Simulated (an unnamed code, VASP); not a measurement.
# Cross-check of InGa3As4 between VASP and the unnamed code

Aim: how closely do two programs agree when they are given the same cell, functional and k mesh? The cell is generated by rule, not measured, and may not be a known phase. The cell is taken from a series of runs on this material, whose earlier steps may have relaxed, scaled, displaced or heated it; both programs get it as it stands.

Main program and level: unnamed code; plane waves, with VASP 6.6.1 beside it; LDA.

## Step 1: Starting point

It takes space group P-43m (No. 215, cubic). The conventional cell has a = 5.710 Å, b = 5.710 Å, c = 5.710 Å, α = 90.00°, β = 90.00°, γ = 90.00°. Nearest to Ga lie 4 As at 2.44 Å. As has 3 Ga at 2.44 Å and 1 In at 2.57 Å nearest. Nearest to In lie 4 As at 2.57 Å. Farther neighbours are not listed.

## Step 2: VASP: relaxation of cell and atoms, LDA, pair 1

The relaxed volume is the usual yardstick between codes: in a stiff, nearly cubic crystal its relative difference is about their pressure difference at one cell divided by the bulk modulus.

Lines of VASP's logs that name or quote its potential files are left out.

File INCAR:

```
SYSTEM = InGa3As4
PREC = Accurate
ENCUT = 500
EDIFF = 1E-07
NELM = 120
ISMEAR = 0
SIGMA = 0.02
LREAL = .FALSE.
ALGO = Normal
GGA = PW92
NBANDS = 44
LORBIT = 11
LWAVE = .FALSE.
LCHARG = .FALSE.
ISIF = 3
IBRION = 2
NSW = 80
EDIFFG = -0.005
LASPH = .TRUE.
GGA_COMPAT = .FALSE.
NELMIN = 4
EFERMI = MIDGAP
KPAR = 2
```

File POSCAR:

```
InGa3As4
1.0
    5.7102330000      0.0000000000      0.0000000000
    0.0000000000      5.7102330000      0.0000000000
    0.0000000000      0.0000000000      5.7102330000
Ga As In
3 4 1
Direct
    0.5000000000      0.5000000000      0.0000000000
    0.5000000000      0.0000000000      0.5000000000
    0.0000000000      0.5000000000      0.5000000000
    0.2595313536      0.2595313536      0.2595313536
    0.7404686464      0.7404686464      0.2595313536
    0.7404686464      0.2595313536      0.7404686464
    0.2595313536      0.7404686464      0.7404686464
    0.0000000000      0.0000000000      0.0000000000
```

File KPOINTS:

```
Automatic mesh
0
Gamma
6 6 6
0 0 0
```

Potentials, in the order of the species: Ga_d, As and In_d (LDA family, release 64).

The run is started by

```
$ mpirun -np 2 vasp_std
```

Numbers of over 12 decimals in the logs are rounded to 6 here.

The log of the run:

```text
[banner, memory and clock lines left out]
running    2 mpi-ranks, on    1 nodes
 distrk:  each k-point on    1 cores,    2 groups
 distr:  one band on    1 cores,    1 groups

 POSCAR found type information on POSCAR GaAsIn
 POSCAR found :  3 types and       8 ions
|                                                                             |
|               ----> ADVICE to this user running VASP <----                  |
|                                                                             |
|     You enforced a specific xc type in the INCAR file but a different       |
|     [... a line on the potential file left out ...]
|     I HOPE YOU KNOW WHAT YOU ARE DOING!                                     |
|                                                                             |

 LDA part: xc-table for (Slater(with rela. corr.)+PW92), standard interpolation
 POSCAR, INCAR and KPOINTS ok, starting setup
 FFT: planning ... GRIDC
 FFT: planning ... GRID_SOFT
 FFT: planning ... GRID
 WAVECAR not read
 entering main loop
       N       E                     dE             d eps       ncg     rms          rms(c)
DAV:   1     0.650168764770E+03    0.65017E+03   -0.31560E+04  1804   0.215E+03
DAV:   2     0.743832514404E+02   -0.57579E+03   -0.56090E+03  1864   0.562E+02
DAV:   3    -0.313543672377E+02   -0.10574E+03   -0.10227E+03  2028   0.194E+02
DAV:   4    -0.385575089909E+02   -0.72031E+01   -0.71459E+01  2224   0.483E+01
DAV:   5    -0.388087618776E+02   -0.25125E+00   -0.25054E+00  2532   0.947E+00    0.735E+00
DAV:   6    -0.379627032441E+02    0.84606E+00   -0.13792E+00  2480   0.131E+01    0.413E+00
DAV:   7    -0.378027061363E+02    0.16000E+00   -0.75236E-01  2436   0.419E+00    0.997E-01
DAV:   8    -0.377924450724E+02    0.10261E-01   -0.11462E-01  2164   0.344E+00    0.432E-01
DAV:   9    -0.377914951699E+02    0.94990E-03   -0.91457E-03  2316   0.112E+00    0.251E-01
DAV:  10    -0.377916866746E+02   -0.19150E-03   -0.15621E-03  2632   0.260E-01    0.149E-01
DAV:  11    -0.377917153856E+02   -0.28711E-04   -0.19012E-04  2352   0.137E-01    0.818E-02
DAV:  12    -0.377917000295E+02    0.15356E-04   -0.52132E-05  2272   0.611E-02    0.120E-02
DAV:  13    -0.377917007269E+02   -0.69736E-06   -0.62857E-06  2432   0.125E-02    0.338E-03
DAV:  14    -0.377917007330E+02   -0.61027E-08   -0.61150E-07  1988   0.573E-03
   1 F= -.37791701E+02 E0= -.37791701E+02  d E =-.377917E+02
 curvature:   0.00 expect dE= 0.000E+00 dE for cont linesearch  0.000E+00
 trial: gam= 0.00000 g(F)=  0.570E-07 g(S)=  0.121E-02 ort = 0.000E+00 (trialstep = 0.100E+01)
 search vector abs. value=  0.121E-02
 bond charge predicted
       N       E                     dE             d eps       ncg     rms          rms(c)
DAV:   1    -0.378051924480E+02   -0.13492E-01   -0.23667E-01  2240   0.599E+00    0.676E-01
DAV:   2    -0.377948655233E+02    0.10327E-01   -0.26958E-02  2272   0.225E+00    0.302E-01
DAV:   3    -0.377922485334E+02    0.26170E-02   -0.52483E-03  2288   0.876E-01    0.735E-02
DAV:   4    -0.377920757590E+02    0.17277E-03   -0.83944E-04  2116   0.265E-01    0.457E-02
DAV:   5    -0.377920402909E+02    0.35468E-04   -0.60539E-05  2372   0.697E-02    0.267E-02
DAV:   6    -0.377920364832E+02    0.38077E-05   -0.17561E-05  2256   0.369E-02    0.386E-03
DAV:   7    -0.377920362555E+02    0.22767E-06   -0.14289E-06  2244   0.943E-03    0.399E-03
DAV:   8    -0.377920362573E+02   -0.18208E-08   -0.19316E-07  1392   0.367E-03
   2 F= -.37792036E+02 E0= -.37792036E+02  d E =-.335524E-03
 trial-energy change:   -0.000336  1 .order   -0.000318   -0.001210    0.000574
 step:   0.6909(harm=  0.6781)  dis= 0.00001  next Energy=   -37.792124 (dE=-0.424E-03)
 bond charge predicted
       N       E                     dE             d eps       ncg     rms          rms(c)
DAV:   1    -0.377933823521E+02   -0.13461E-02   -0.22475E-02  2232   0.183E+00    0.210E-01
DAV:   2    -0.377923921684E+02    0.99018E-03   -0.26100E-03  2272   0.709E-01    0.930E-02
DAV:   3    -0.377921447007E+02    0.24747E-03   -0.49323E-04  2296   0.267E-01    0.236E-02
DAV:   4    -0.377921280655E+02    0.16635E-04   -0.77573E-05  2120   0.792E-02    0.146E-02
DAV:   5    -0.377921245184E+02    0.35471E-05   -0.55396E-06  2336   0.215E-02    0.778E-03
DAV:   6    -0.377921241454E+02    0.37294E-06   -0.16258E-06  2192   0.119E-02    0.119E-03
DAV:   7    -0.377921241290E+02    0.16396E-07   -0.75884E-08  1048   0.258E-03
   3 F= -.37792124E+02 E0= -.37792124E+02  d E =-.423396E-03
 curvature:  -0.34 expect dE=-0.131E-05 dE for cont linesearch -0.539E-06
 trial: gam= 0.00000 g(F)=  0.226E-05 g(S)=  0.162E-05 ort =-0.439E-04 (trialstep = 0.938E+00)
 search vector abs. value=  0.388E-05
 reached required accuracy - stopping structural energy minimisation
```

OUTCAR, selected parts (step 2):

```text
ion  position               nearest neighbor table
   1  0.500  0.500  0.000-   4 2.44   5 2.44   6 2.44   7 2.44
   2  0.500  0.000  0.500-   4 2.44   5 2.44   6 2.44   7 2.44
   3  0.000  0.500  0.500-   4 2.44   5 2.44   6 2.44   7 2.44
   4  0.260  0.260  0.260-   1 2.44   2 2.44   3 2.44   8 2.57
   5  0.740  0.740  0.260-   1 2.44   2 2.44   3 2.44   8 2.57
   6  0.740  0.260  0.740-   1 2.44   2 2.44   3 2.44   8 2.57
   7  0.260  0.740  0.740-   1 2.44   2 2.44   3 2.44   8 2.57
   8  0.000  0.000  0.000-   4 2.57   5 2.57   6 2.57   7 2.57

  LATTYP: Found a simple cubic cell.
 ALAT       =     5.7102330000

 Subroutine GETGRP returns: Found 24 space group operations
 (whereof 24 operations were pure point group operations)

The static configuration has the point symmetry T_d .

 Found     20 irreducible k-points:

   k-points           NKPTS =     20   k-points in BZ     NKDIM =     20   number of bands    NBANDS=     44

   dimension x,y,z NGX =    42 NGY =   42 NGZ =   42
   dimension x,y,z NGXF=    84 NGYF=   84 NGZF=   84

   ENCUT  =  500.0 eV  36.75 Ry    6.06 a.u.  10.41 10.41 10.41*2*pi/ulx,y,z

   NELECT =      72.0000    total number of electrons

 k-points in reciprocal lattice and weights: Automatic mesh
   0.00000000  0.00000000  0.00000000       0.005
   0.16666667  0.00000000  0.00000000       0.028
   0.33333333  0.00000000  0.00000000       0.028
   0.50000000  0.00000000  0.00000000       0.014
   0.16666667  0.16666667  0.00000000       0.056
   0.33333333  0.16666667  0.00000000       0.111
   0.50000000  0.16666667  0.00000000       0.056
   0.33333333  0.33333333  0.00000000       0.056
   0.50000000  0.33333333  0.00000000       0.056
[...]
0.50000000  0.50000000  0.33333333       0.028
   0.50000000  0.50000000  0.50000000       0.005

 average (electrostatic) potential at core
       1 -67.2233       2 -67.2233       3 -67.2233       4 -53.4122       5 -53.4122
       6 -53.4122       7 -53.4122       8 -96.2650

 E-fermi :   4.2378

 k-point     1 :       0.0000    0.0000    0.0000
  band No.  band energies     occupation
    ...
     32       1.5626      2.00000
     33       1.5626      2.00000
     34       4.1643      2.00000
     35       4.1643      2.00000
     36       4.1643      2.00000
     37       4.3084      0.00000
     38       5.5308      0.00000
     39       5.5308      0.00000
     40       5.5308      0.00000
     41       5.7101      0.00000
    ...

 k-point     2 :       0.1667    0.0000    0.0000
  band No.  band energies     occupation
    ...
     32       1.6339      2.00000
     33       1.6339      2.00000
     34       2.8575      2.00000
     35       3.8667      2.00000
     36       3.8667      2.00000
     37       5.4796      0.00000
     38       5.5303      0.00000
     39       6.0135      0.00000
     40       6.0135      0.00000
     41       6.1811      0.00000
    ...

 k-point     3 :       0.3333    0.0000    0.0000
  band No.  band energies     occupation
    ...
     32       1.5086      2.00000
     33       1.9548      2.00000
     34       1.9548      2.00000
     35       3.2198      2.00000
     36       3.2198      2.00000
     37       5.6860      0.00000
     38       6.3277      0.00000
     39       6.9432      0.00000
     40       7.0403      0.00000
     41       7.2617      0.00000
    ...

  Total       -0.0094566     -0.0094566     -0.0094566      0.0000000      0.0000000     -0.0000000
  in kB       -0.0811116     -0.0811116     -0.0811116      0.0000000      0.0000000     -0.0000000
  external PRESSURE =      -0.0811116 kB  Pullay stress =       0.0000000 kB

  energy-cutoff  :      500.00
  volume of cell :      186.79
      direct lattice vectors                 reciprocal lattice vectors
     5.716384678  0.000000000 -0.000000000     0.174935743 -0.000000000  0.000000000
     0.000000000  5.716384678  0.000000000    -0.000000000  0.174935743 -0.000000000
    -0.000000000  0.000000000  5.716384678     0.000000000 -0.000000000  0.174935743

 POSITION                                       TOTAL-FORCE (eV/Angst)
 -----------------------------------------------------------------------------------
      2.85819      2.85819     -0.00000         0.000000     -0.000000      0.000000
      2.85819      0.00000      2.85819         0.000000      0.000000      0.000000
      0.00000      2.85819      2.85819         0.000000      0.000000      0.000000
      1.48357      1.48357      1.48357        -0.001976     -0.001976     -0.001976
      4.23281      4.23281      1.48357         0.001976      0.001976     -0.001976
      4.23281      1.48357      4.23281         0.001976     -0.001976      0.001976
      1.48357      4.23281      4.23281        -0.001976      0.001976      0.001976
      0.00000      0.00000     -0.00000         0.000000      0.000000      0.000000
 -----------------------------------------------------------------------------------
    total drift:                                0.000000      0.000000      0.000000

  FREE ENERGIE OF THE ION-ELECTRON SYSTEM (eV)
  ---------------------------------------------------
  free  energy   TOTEN  =       -37.7921241290 eV

  energy  without entropy=      -37.7921241286  energy(sigma->0) =      -37.79212413

 reached required accuracy - stopping structural energy minimisation

 total charge
# of ion       s       p       d       tot
------------------------------------------
    1        0.895   0.801   9.995  11.691
    2        0.895   0.801   9.995  11.691
    3        0.895   0.801   9.995  11.691
    4        1.220   1.598   0.030   2.848
    5        1.220   1.598   0.030   2.848
    6        1.220   1.598   0.030   2.848
    7        1.220   1.598   0.030   2.848
    8        0.868   0.823   9.889  11.580
--------------------------------------------------
tot          8.434   9.616  39.995  58.045

[... 3 further parts left out ...]
```

CONTCAR:

```
InGa3As4
   1.00000000000000
     5.7163846777606997    0.0000000000000000   -0.0000000000000000
     0.0000000000000000    5.7163846777606997    0.0000000000000000
    -0.0000000000000000    0.0000000000000000    5.7163846777606997
  Ga              As              In
     3     4     1
Direct
     0.5000000000000000    0.5000000000000000    0.0000000000000000
     0.5000000000000000    0.0000000000000000    0.5000000000000000
     0.0000000000000000    0.5000000000000000    0.5000000000000000
     0.2595295203172229    0.2595295203172229    0.2595295203172229
     0.7404704796827770    0.7404704796827770    0.2595295203172229
     0.7404704796827770    0.2595295203172229    0.7404704796827770
     0.2595295203172229    0.7404704796827770    0.7404704796827770
     0.0000000000000000    0.0000000000000000    0.0000000000000000
```

The run keeps the 24 symmetry operations of its start, so it cannot find a distortion of lower symmetry.

(Part 1 of 3 ends here.)

[Lines on the potential files, build, host, timing and source positions are cut from VASP's logs without a mark.]

[Logs are printed without paths, hosts, clocks, repeated set-up lines and the standing remarks that a program may print on its own settings, such as how far it seeks lower states.]

[Hosts, paths, dates, database ids (printed as entryN), source tags and the programs' standing remarks are cut or masked in the printed files.]

[VASP runs that did not converge can be left out without a line of their own.]
